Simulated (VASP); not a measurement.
# SrCa3 (Pm-3m) in VASP: single point with PBEsol

Aim: the single point of SrCa3 with PBEsol.

Program: VASP 6.6.1. These are calculated values, not measurements. Logs are shortened: lines on timing, memory, paths and dates and some standing lists are left out, and cuts for length are marked.

## (1) The cell of the first run

Symmetry: Pm-3m, No. 221, cubic system. The conventional cell has a = 5.536 Å, b = 5.536 Å, c = 5.536 Å, α = 90.00°, β = 90.00°, γ = 90.00°. Sr (site symmetry m-3m) has 12 Ca at 3.91 Å within 5.1 Å. Within 5.1 Å of Ca (site symmetry 4/mmm) lie 4 Sr at 3.91 Å and 8 Ca at 3.91 Å.

## (2) Single point, PBEsol

INCAR

```
SYSTEM = SrCa3
  ALGO = Normal
  EDIFF = 1E-6
  ENCUT = 500
  GGA = PS
  GGA_COMPAT = .FALSE.
  ISIF = 2
  ISMEAR = 1
  LASPH = .TRUE.
  LCHARG = .FALSE.
  LREAL = .FALSE.
  LWAVE = .FALSE.
  NBANDS = 28
  NELM = 120
  PREC = Accurate
  SIGMA = 0.05
```

KPOINTS

```
k-points
0
G
  4 4 4
  0 0 0
```

POSCAR

```
SrCa3
1.0
    5.5362313755      0.0000000000      0.0000000000
    0.0000000000      5.5362313755      0.0000000000
    0.0000000000      0.0000000000      5.5362313755
Sr Ca
1 3
Direct
    0.0000000000      0.0000000000      0.0000000000
    0.0000000000      0.5000000000      0.5000000000
    0.5000000000      0.0000000000      0.5000000000
    0.5000000000      0.5000000000      0.0000000000
```

Potentials or basis: VASP PAW PBE potentials, release 64 (Sr_sv, Ca_sv).

Run with:

```bash
$ cat potpaw_PBE.64/Sr_sv/POTCAR potpaw_PBE.64/Ca_sv/POTCAR > POTCAR
$ mpirun -np 1 vasp_std > vasp.out
```

OUTCAR:

```text
SYSTEM = SrCa3
   EDIFF = 1E-6
   ENCUT = 500
   GGA = PS
   ISIF = 2
   ISMEAR = 1
   LASPH = .TRUE.
   LREAL = .FALSE.
   NELM = 120
   PREC = Accurate

 ion  position               nearest neighbor table
   1  0.000  0.000  0.000-   2 3.91   3 3.91   4 3.91   2 3.91   3 3.91   2 3.91   4 3.91   2 3.91
                             3 3.91   4 3.91   3 3.91   4 3.91
   2  0.000  0.500  0.500-   1 3.91   1 3.91   1 3.91   1 3.91
   3  0.500  0.000  0.500-   1 3.91   1 3.91   1 3.91   1 3.91
   4  0.500  0.500  0.000-   1 3.91   1 3.91   1 3.91   1 3.91

  LATTYP: Found a simple cubic cell.
 ALAT       =     5.5362313755

  Lattice vectors:

 A1 = (   5.5362313755,   0.0000000000,   0.0000000000)
 A2 = (   0.0000000000,   5.5362313755,   0.0000000000)
 A3 = (   0.0000000000,   0.0000000000,   5.5362313755)

Analysis of symmetry for initial positions (statically):
=====================================================================
 Subroutine PRICEL returns:
 Original cell was already a primitive cell.

 Routine SETGRP: Setting up the symmetry group for a
 simple cubic supercell.

 Subroutine GETGRP returns: Found 48 space group operations
 (whereof 48 operations were pure point group operations)
 out of a pool of 48 trial point group operations.

The static configuration has the point symmetry O_h .

Analysis of symmetry for dynamics (positions and initial velocities):
=====================================================================
 Subroutine PRICEL returns:
 Original cell was already a primitive cell.

 Routine SETGRP: Setting up the symmetry group for a
 simple cubic supercell.

 Subroutine GETGRP returns: Found 48 space group operations
 (whereof 48 operations were pure point group operations)
 out of a pool of 48 trial point group operations.

The dynamic configuration has the point symmetry O_h .

 Subroutine INISYM returns: Found 48 space group operations
 (whereof 48 operations are pure point group operations),
 and found     1 'primitive' translations

----------------------------------------------------------------------------------------

                                     Primitive cell

  volume of cell :     169.6847

  direct lattice vectors                    reciprocal lattice vectors
     5.536231375  0.000000000  0.000000000     0.180628289  0.000000000  0.000000000
     0.000000000  5.536231375  0.000000000     0.000000000  0.180628289  0.000000000
     0.000000000  0.000000000  5.536231375     0.000000000  0.000000000  0.180628289

  length of vectors
     5.536231375  5.536231375  5.536231375     0.180628289  0.180628289  0.180628289

  position of ions in fractional coordinates (direct lattice)
     0.000000000  0.000000000  0.000000000
     0.000000000  0.500000000  0.500000000
     0.500000000  0.000000000  0.500000000
     0.500000000  0.500000000  0.000000000

  ion indices of the primitive-cell ions
   primitive index   ion index
                 1           1
                 2           2
                 3           3
                 4           4

----------------------------------------------------------------------------------------

 KPOINTS: k-points

Automatic generation of k-mesh.
 Grid dimensions read from file:
 generate k-points for:    4    4    4

 Generating k-lattice:

  Cartesian coordinates                     Fractional coordinates (reciprocal lattice)
     0.045157072  0.000000000  0.000000000     0.250000000  0.000000000  0.000000000
     0.000000000  0.045157072  0.000000000     0.000000000  0.250000000  0.000000000
     0.000000000  0.000000000  0.045157072     0.000000000  0.000000000  0.250000000

  Length of vectors
     0.045157072  0.045157072  0.045157072

  Shift w.r.t. Gamma in fractional coordinates (k-lattice)
     0.000000000  0.000000000  0.000000000

 Subroutine IBZKPT returns following result:
 ===========================================

 Found     10 irreducible k-points:

 Following reciprocal coordinates:
            Coordinates               Weight
  0.000000  0.000000  0.000000      1.000000
  0.250000  0.000000  0.000000      6.000000
  0.500000  0.000000  0.000000      3.000000
  0.250000  0.250000  0.000000     12.000000
  0.500000  0.250000  0.000000     12.000000
  0.500000  0.500000  0.000000      3.000000
  0.250000  0.250000  0.250000      8.000000
  0.500000  0.250000  0.250000     12.000000
  0.500000  0.500000  0.250000      6.000000
  0.500000  0.500000  0.500000      1.000000
   k-points           NKPTS =     10   k-points in BZ     NKDIM =     10   number of bands    NBANDS=     28
   number of dos      NEDOS =    301   number of ions     NIONS =      4
   total plane-waves  NPLWV =  64000
   dimension x,y,z NGX =    40 NGY =   40 NGZ =   40
   dimension x,y,z NGXF=    80 NGYF=   80 NGZF=   80
   ions per type =               1   3
   NGX,Y,Z   is equivalent  to a cutoff of  12.01, 12.01, 12.01 a.u.
   NGXF,Y,Z  is equivalent  to a cutoff of  24.02, 24.02, 24.02 a.u.
 SYSTEM =  SrCa3
   PREC   = accura    normal or accurate (medium, high low for compatibility)
   ISTART =      0    job   : 0-new  1-cont  2-samecut
   ICHARG =      2    charge: 1-file 2-atom 10-const
   ISPIN  =      1    spin polarized calculation?
   LNONCOLLINEAR =      F non collinear calculations
   LSORBIT =      F    spin-orbit coupling
   LASPH  =      T    aspherical Exc in radial PAW
   ENCUT  =  500.0 eV  36.75 Ry    6.06 a.u.  10.09 10.09 10.09*2*pi/ulx,y,z
   NELM   =    120;   NELMIN=  2; NELMDL= -5     # of ELM steps
   EDIFF  = 0.1E-05   stopping-criterion for ELM
   LREAL  =      F    real-space projection
[... 7 lines left out ...]
   TEBEG  =    0.0;   TEEND  =   0.0 temperature during run
   PSTRESS=    0.0 pullay stress
   NELECT =      40.0000    total number of electrons
   NUPDOWN=      -1.0000    fix difference up-down
   EMIN   =  10.00;   EMAX   =-10.00  energy-range for DOS
   EFERMI =   0.00;   METHOD = LEGACY
   ISMEAR =     1;   SIGMA  =   0.05  broadening in eV -4-tet -1-fermi 0-gaus
   EFERMI_NEDOS =   21; number of points for ismear=-14 and -15
   IALGO  =     38    algorithm
   IMIX   =      4    mixing-type and parameters
     AMIX     =   0.40;   BMIX     =  1.00
     AMIX_MAG =   1.60;   BMIX_MAG =  1.00
  volume/ion in A,a.u.               =      42.42       286.27
  Fermi-wavevector in a.u.,A,eV,Ry     =   1.011301  1.911082 13.915093  1.022730
  Thomas-Fermi vector in A             =   2.144343
   LORBIT       =      0    0 simple, 1 ext, 2 COOP (PROOUT), +10 PAW based schemes
   GGA     = PS    functional components
   LHFCALC =     F    Hartree Fock is set to
   AEXX    =    0.0000 exact exchange contribution
   IVDW    =     0    specifies the selected vdW correction
   LEPSILON=     F    determine dielectric tensor
   LRPA    =     F    only Hartree local field effects (RPA)
 non-spin polarized calculation
 Methfessel and Paxton  Order N= 1 SIGMA  =   0.05
  energy-cutoff  :      500.00
  volume of cell :      169.68
 maximum number of plane-waves:      4337
   NGX = 21   NGY = 21   NGZ = 21

 number of electron      40.0000005 magnetization

 Free energy of the ion-electron system (eV)
  ---------------------------------------------------
  ext. energy  EPLUGINS =         0.00000000
  ---------------------------------------------------
  free energy    TOTEN  =        -8.19446571 eV

  energy without entropy =       -8.18799352  energy(sigma->0) =       -8.19230831

 E-fermi :   1.9912     XC(G=0):  -7.9160

 val. band max:        1.9755757512   @ k =   0.2500   0.2500   0.0000
 cond. band min:       1.9984193485   @ k =   0.5000   0.2500   0.2500
 fundamental gap:      0.0228435973
 Fermi energy:         1.9912370003

 k-point     1 :       0.0000    0.0000    0.0000
  band No.  band energies     occupation
      1     -39.7864      2.00000
      2     -39.7727      2.00000
      3     -39.7727      2.00000
      4     -34.0056      2.00000
      5     -20.8978      2.00000
      6     -20.8978      2.00000
[... 20 lines left out ...]
     27       4.3964      0.00000
     28       4.3964      0.00000

 k-point     2 :       0.2500    0.0000    0.0000
  band No.  band energies     occupation
      1     -39.7846      2.00000
      2     -39.7744      2.00000
      3     -39.7726      2.00000
      4     -34.0056      2.00000
      5     -20.8900      2.00000
      6     -20.8900      2.00000
[... 20 lines left out ...]
     27       4.0147      0.00000
     28       4.5512      0.00000

 k-point     3 :       0.5000    0.0000    0.0000
  band No.  band energies     occupation
      1     -39.7818      2.00000
      2     -39.7772      2.00000
      3     -39.7726      2.00000
      4     -34.0055      2.00000
      5     -20.8792      2.00000
      6     -20.8792      2.00000
[... 20 lines left out ...]
     27       4.1930      0.00000
     28       4.3191      0.00000

 k-point     4 :       0.2500    0.2500    0.0000
  band No.  band energies     occupation
      1     -39.7830      2.00000
      2     -39.7749      2.00000
      3     -39.7736      2.00000
      4     -34.0055      2.00000
      5     -20.8931      2.00000
      6     -20.8819      2.00000
[... 20 lines left out ...]
     27       3.7415      0.00000
     28       4.4509      0.00000

 k-point     5 :       0.5000    0.2500    0.0000
  band No.  band energies     occupation
      1     -39.7804      2.00000
      2     -39.7772      2.00000
      3     -39.7740      2.00000
      4     -34.0055      2.00000
      5     -20.8828      2.00000
      6     -20.8796      2.00000
[... 20 lines left out ...]
     27       3.9505      0.00000
     28       4.0342      0.00000

 k-point     6 :       0.5000    0.5000    0.0000
  band No.  band energies     occupation
      1     -39.7772      2.00000
      2     -39.7772      2.00000
      3     -39.7772      2.00000
      4     -34.0055      2.00000
      5     -20.8943      2.00000
      6     -20.8795      2.00000
[... 20 lines left out ...]
     27       3.4194      0.00000
     28       3.4259      0.00000

 k-point     7 :       0.2500    0.2500    0.2500
  band No.  band energies     occupation
      1     -39.7818      2.00000
      2     -39.7749      2.00000
      3     -39.7749      2.00000
      4     -34.0055      2.00000
      5     -20.9012      2.00000
      6     -20.8765      2.00000
[... 20 lines left out ...]
     27       3.4785      0.00000
     28       4.5433      0.00000

 k-point     8 :       0.5000    0.2500    0.2500
  band No.  band energies     occupation
      1     -39.7795      2.00000
      2     -39.7772      2.00000
      3     -39.7749      2.00000
      4     -34.0055      2.00000
      5     -20.8976      2.00000
      6     -20.8844      2.00000
[... 20 lines left out ...]
     27       4.0805      0.00000
     28       4.1809      0.00000

 k-point     9 :       0.5000    0.5000    0.2500
  band No.  band energies     occupation
      1     -39.7772      2.00000
      2     -39.7772      2.00000
      3     -39.7772      2.00000
      4     -34.0054      2.00000
      5     -20.9038      2.00000
      6     -20.8950      2.00000
[... 20 lines left out ...]
     27       3.9870      0.00000
     28       4.0561      0.00000

 k-point    10 :       0.5000    0.5000    0.5000
  band No.  band energies     occupation
      1     -39.7772      2.00000
      2     -39.7772      2.00000
      3     -39.7772      2.00000
      4     -34.0054      2.00000
      5     -20.9190      2.00000
      6     -20.8957      2.00000
[... 20 lines left out ...]
     27       4.1987      0.00000
     28       4.2940      0.00000

------------------------ aborting loop because EDIFF is reached ----------------------------------------

  FORCE on cell =-STRESS in cart. coord.  units (eV):
  Direction    XX          YY          ZZ          XY          YZ          ZX
  --------------------------------------------------------------------------------------
  -------------------------------------------------------------------------------------
  Total        0.3276966      0.3276966      0.3276966      0.0000000      0.0000000     -0.0000000
  in kB        3.0941391      3.0941391      3.0941391      0.0000000      0.0000000     -0.0000000
  external PRESSURE =       3.0941391 kB  Pullay stress =       0.0000000 kB

 VOLUME and BASIS-vectors are now :
 -----------------------------------------------------------------------------
  energy-cutoff  :      500.00
  volume of cell :      169.68
      direct lattice vectors                 reciprocal lattice vectors
     5.536231375  0.000000000  0.000000000     0.180628289  0.000000000  0.000000000
     0.000000000  5.536231375  0.000000000     0.000000000  0.180628289  0.000000000
     0.000000000  0.000000000  5.536231375     0.000000000  0.000000000  0.180628289

 POSITION                                       TOTAL-FORCE (eV/Angst)
 -----------------------------------------------------------------------------------
      0.00000      0.00000      0.00000         0.000000      0.000000      0.000000
      0.00000      2.76812      2.76812         0.000000      0.000000      0.000000
      2.76812      0.00000      2.76812         0.000000      0.000000      0.000000
      2.76812      2.76812      0.00000         0.000000      0.000000      0.000000
 -----------------------------------------------------------------------------------
    total drift:                               -0.000000      0.000000     -0.000000

  FREE ENERGIE OF THE ION-ELECTRON SYSTEM (eV)
  ---------------------------------------------------
  free  energy   TOTEN  =        -8.1944657083 eV

  energy  without entropy=       -8.1879935190  energy(sigma->0) =       -8.19230831
```

Run time: 36 s. Hardware: 1 thread of Intel Xeon 8481C, shared host; peak memory 0.26 GiB.

What came out:

```yaml
Free_energy: -8.1945 eV
Pressure: 0.3 GPa
Band_gap_on_the_k_mesh: zero (bands 20 and 21 overlap by 0.45 eV)
```

Caveat: the PAW data sets were made with another functional, which shifts forces and pressure a little.

The gap in the log of VASP goes by the Fermi energy; the results here count the filled bands.